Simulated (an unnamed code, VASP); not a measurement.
**MoS2 in two plane-wave programs**

Wanted: the spread between two codes on one cell, functional and k mesh. The cell is taken from a series of runs on this material, whose earlier steps may have relaxed, scaled, displaced or heated it; both programs get it as it stands.

Calculated with the unnamed code; plane waves, with VASP 6.6.1 beside it; PBEsol.

**1. The starting structure**

The cell holds 3 atoms: 1 Mo and 2 S. Cell: a = 3.205 Å, b = 3.205 Å, c = 29.504 Å, α = 90.0°, β = 90.0°, γ = 120.0°. Vacuum lies along c.

**2. The unnamed code: zone-centre phonons, PBEsol, pair 1**

The unnamed code runs on its PAW soft_1 files.

Second derivatives magnify differences that forces hide, and they need a tight electronic threshold.

The input, input.yaml:

```yaml
crystal:
  lattice:
    - [3.2054007808, 0.0, 0.0]
    - [-1.6027003904, 2.7759585055, 0.0]
    - [0.0, 0.0, 29.504]
  atoms:
    - { symbol: Mo, position: [0.0, 0.0, 0.3389370933] }
    - { symbol: S, position: [0.3333333333, 0.6666666667, 0.3915817841] }
    - { symbol: S, position: [0.6666666667, 0.3333333333, 0.2862924025] }
  periodic: [true, true, false]
kpoints:
  mp_grid: { grid: [15, 15, 1] }
hamiltonian:
  xc: pbesol
  pseudopotentials: { kind: paw, paw: { folder: soft_1 }, xc_functional: pbe }
scf:
  occupations: { method: methfessel_paxton, width: 0.2 }
output:
  eigenvalues: true
phonons:
  method: dfpt
```

Started as:

```console
> dft run input.yaml --threads 4 --pin off --max-ram 16384MiB --backend cpu --events-out ev --progress --plain --runs-dir out
```

Numbers of over 12 decimals in the logs are rounded to 6 here.

Output:

```text
Warning: crystal.symmetry: narrowed to the stabiliser of the run's FFT grids — unitary ops 12 → 6. A phonons.method: dfpt run fills in the rows of the dynamical matrix that it does not solve by its symmetry operations, which is exact only for operations that map its FFT grids onto themselves: filled in by any other, the frequencies could depend on the order in which like atoms are typed, or, by more than the grids' own error, on where the crystal sits among the grids' points. Excluded: 6 operations. The run can therefore solve more perturbations, solve them on more k-points, or both, and cost more. [rest of the remark cut]
Engine: dft, aarch64-unknown-linux-gnu
Pseudopotentials: kind: paw
Pseudopotential: Mo, paw, valence charge 14, recommended cutoff 420 eV (normal), soft_1/Mo.paw
Pseudopotential: S, paw, valence charge 6, recommended cutoff 420 eV (normal), soft_1/S.paw
Functional definition: PBEsol
  exchange = pbesol_x
  correlation = pbesol_c
Crystal: 3 atoms, lattice volume = 262.528 Å³
Basis set: ecut = 420 eV, 5199 PW (Γ), exchange–correlation on 48×48×400 points (8 copies of the dense FFT grid, shifted against one another)
Bands: 17, of which v1, the nominal top of the filled ones, is band 13 counted from 1 (12 counted from 0)
Symmetry: 12 space group operations
k-points: 64 of 225 (irreducible under 2 space group operations, time reversal used)
Non-local potential: Mo, projectors of the file, l = 0: 3, l = 1: 2, l = 2: 2, l = 3: 1
Non-local potential: S, projectors of the file, l = 0: 2, l = 1: 2, l = 2: 1
PAW form: soft (Blöchl's): semilocal exchange-correlation on the pseudo side does not see the compensation charge
PAW frozen core: Mo, regenerated for the run's functional, and the local potential with it (the file was generated under x = pbe(κ = 0.804, μ = 0.219515), c = pbe(β = 0.066725))
PAW frozen core: S, regenerated for the run's functional, and the local potential with it (the file was generated under x = pbe(κ = 0.804, μ = 0.219515), c = pbe(β = 0.066725))
PAW one-centre angular grid: Mo, 590 points (default); XC on 64 Gauss nodes
PAW one-centre angular grid: S, 110 points (default); XC on 64 Gauss nodes
Initial density: superposition of atomic densities (neutral atoms: chi_scale 0, normalization atom)
Initial wavefunctions: pseudopotential atomic-orbital guess
Functional: x = pbesol(κ = 0.804, μ = 0.123457), c = pbesol(β = 0.046)
SCF iter   1: F=—  HF=-6670.905848 eV  |F-HF|=—  |Δ(HF+E_count)|=         —  Δρ=4.10e-2  dr2=7.30e0  ethr=3.10e-3  ⟨swp⟩=15.6  Hψ=11570  notcnv=0
preconditioner: auto → LDOS  [metal: Δε(μ)=0.052 eV  Ē_g=8.749 eV  σ=0.200 eV  W_gap=0.21  n_scr=16 (ndim 8)  ℏωp=9.7 eV  f_vac=0.756  D(μ)=0.90/eV (n_scr^D=6)  β→1.0]
SCF iter   2: F=—  HF=-6670.336318 eV  |F-HF|=—  |Δ(HF+E_count)|=   5.70e-1  S|Δr|=    0.00e0  Δρ=3.90e-2  dr2=6.63e0  ethr=3.10e-3  ⟨swp⟩=5.5  Hψ=4187  notcnv=0
SCF iter   3: F=—  HF=-6669.325689 eV  |F-HF|=—  |Δ(HF+E_count)|=    1.01e0  S|Δr|=    0.00e0  Δρ=7.50e-3  dr2=3.26e-1  ethr=3.10e-3  ⟨swp⟩=3.9  Hψ=3176  notcnv=0
SCF iter   4: F=—  HF=-6669.284562 eV  |F-HF|=—  |Δ(HF+E_count)|=   4.11e-2  S|Δr|=    0.00e0  Δρ=1.76e-3  dr2=1.06e-2  ethr=1.25e-3  ⟨swp⟩=2.3  Hψ=1930  notcnv=0
SCF iter   5: F=—  HF=-6669.283607 eV  |F-HF|=—  |Δ(HF+E_count)|=   9.54e-4  S|Δr|=    0.00e0  Δρ=5.88e-4  dr2=1.70e-3  ethr=4.09e-5  ⟨swp⟩=3.3  Hψ=2654  notcnv=0
SCF iter   6: F=—  HF=-6669.283495 eV  |F-HF|=—  |Δ(HF+E_count)|=   1.12e-4  S|Δr|=    0.00e0  Δρ=7.77e-5  dr2=8.12e-6  ethr=6.54e-6  ⟨swp⟩=3.3  Hψ=1994  notcnv=0
SCF iter   7: F=—  HF=-6669.283504 eV  |F-HF|=—  |Δ(HF+E_count)|=   8.77e-6  S|Δr|=    0.00e0  Δρ=3.48e-5  dr2=2.37e-6  ethr=3.12e-8  ⟨swp⟩=4.5  Hψ=3113  notcnv=0
SCF iter   8: F=—  HF=-6669.283377 eV  |F-HF|=—  |Δ(HF+E_count)|=   1.27e-4  S|Δr|=    0.00e0  Δρ=1.56e-5  dr2=1.60e-6  ethr=9.10e-9  ⟨swp⟩=2.7  Hψ=2085  notcnv=0
SCF iter   9: F=—  HF=-6669.283377 eV  |F-HF|=—  |Δ(HF+E_count)|=   1.68e-7  S|Δr|=    0.00e0  Δρ=2.89e-6  dr2=4.86e-8  ethr=6.15e-9  ⟨swp⟩=2.3  Hψ=1592  notcnv=0
SCF iter  10: F=—  HF=-6669.283377 eV  |F-HF|=—  |Δ(HF+E_count)|=   6.35e-9  S|Δr|=    0.00e0  Δρ=1.15e-6  dr2=5.88e-9  ethr=1.87e-10  ⟨swp⟩=3.6  Hψ=2674  notcnv=0
SCF iter  11: F=—  HF=-6669.283377 eV  |F-HF|=—  |Δ(HF+E_count)|=  4.52e-10  S|Δr|=    0.00e0  Δρ=1.21e-7  dr2=3.42e-11  ethr=2.26e-11  ⟨swp⟩=3.5  Hψ=2304  notcnv=0
SCF iter  12: F=-6669.283377 eV  HF=-6669.283377 eV  |F-HF|=2.82e-11  |Δ(HF+E_count)|=  5.88e-10  S|Δr|=    0.00e0  Δρ=2.57e-8  dr2=1.55e-12  ethr=1.00e-12  ⟨swp⟩=16.8  Hψ=10569  notcnv=0
SCF 1 converged in 12 iterations: F = -6669.283377 eV  dr2 = 1.55e-12
  greatest PAW one-centre occupation: 0.999 electrons in one spin orbital (limit 2), on the Mo atom at site 0 (counted from 0), in its partial waves of l = 0
DFPT response loops at Γ: preconditioner auto → none (partly filled bands, converged f_vac=0.764); β = 0.50; Broyden in place of MSR1
SCF converged after 12 iterations
Stability not checked: this state was not tested for a lower state beside it, because cold or Methfessel-Paxton smearing, or corrected tetrahedra, fill the levels in a way that the test cannot read (fill_not_monotonic; see scf.lower_state_search)
Free energy (F): -6669.283377 eV
Harris-Foulkes:  -6669.283377 eV  (|F-HF|=2.82e-11)
Internal energy: -6669.283531 eV  (E = F + TS)
E sigma→0 (E₀):  -6669.283416 eV
Entropy (-TS):   0.000154 eV (0.051 meV/atom)
Fermi energy:    -5.102473 eV
Step filling:    the computed levels leave a gap of 0.0006 eV = 0.0 smearing widths at the electron count; against every level under it full and every level over it empty, smearing changes F+E_penalty+E_count by -1.320 meV and its σ→0 estimate by -1.358 meV
--- Per-component energies (eV) ---
  E_band       = -577.256074
  E_kinetic    = 632.385121
  E_local      = -42718.756425  (includes V_loc(G=0)·N_el)
  E_nonlocal   = 219.244458
  E_hartree    = 20926.578293
  E_xc         = -350.630085
  E_vxc        = -383.563237  (∫ρ·V_xc dr)
  E_paw        = -4338.546981  (= ΣΔE_a)
  E_vpaw       = -179.722760  (= ΣTr[D̂ρ^β])
  E_aug_tail   = 0.000043  (compensation charges beyond the density's cutoff)
  E_ewald      = 18960.108848
  E_core_change = 0.333199  (= ΣΔE_core)
  E_smearing   = 0.000154  (= −TS)
  E_closure    = 0.000000  (closes the sum)
  Σ components = -6669.283377   (vs F -6669.283377, Δ=0.00e0)
--- Band table (eV; the first three rows and the last of 64) ---
  k-point 0: bands = [... 9 lower, -8.0183, -6.1432, -6.1432, -5.9255, -5.4364, -5.4364, -1.8697, -1.8697]
  k-point 1: bands = [... 9 lower, -7.7951, -6.5906, -6.4318, -5.9957, -5.2092, -5.1539, -2.1264, -1.9133]
  k-point 2: bands = [... 9 lower, -7.6948, -7.2981, -6.8461, -6.0947, -4.9367, -4.7603, -2.5896, -1.9916]
  k-point 63: bands = [... 9 lower, -9.3031, -9.0291, -7.9587, -5.4614, -4.8933, -3.6134, -2.9226, -1.0840]
--- Phonons (Γ-DFPT): 6 representative perturbations + reference, on 64 of 225 k-points (Σ response iterations 33) ---
  ASR residual: 7.790e-5 → 0.000e0 eV/Å²; symmetrization residual: 1.189e-5 eV/Å²
  The last average, over the group as it would stand without the narrowing to the FFT grids, took up to 1.839e-6 eV/Å² of the zone centre's force constants
  ASR residual per site (eV/Å²): 7.79e-5 5.70e-6 8.03e-6
  Γ frequencies (cm⁻¹): 0.00 0.00 0.00 217.50 217.50 259.62 259.62 356.00 401.54
  non-analytic LO–TO correction: not included (Born effective charges unavailable; polar crystals: no LO–TO splitting at Γ)
```

Run time: 57 s. Hardware: 4 threads of Arm Neoverse V2, shared host; peak memory 1.3 GiB.

In the SCF lines HF is the Harris–Foulkes energy and dr2 the Hartree energy of the density residual, in eV; the loop may stop once dr2 is under the threshold and the program's other checks hold. Hψ counts applications of the Hamiltonian.

(Part 1 of 3 ends here.)

[Lines on the potential files, build, host, timing and source positions are cut from VASP's logs without a mark.]

[Logs are printed without paths, hosts, clocks, repeated set-up lines and the standing remarks that a program may print on its own settings, such as how far it seeks lower states.]

[Hosts, paths, dates, database ids (printed as entryN), source tags and the programs' standing remarks are cut or masked in the printed files.]

[VASP runs that did not converge can be left out without a line of their own.]
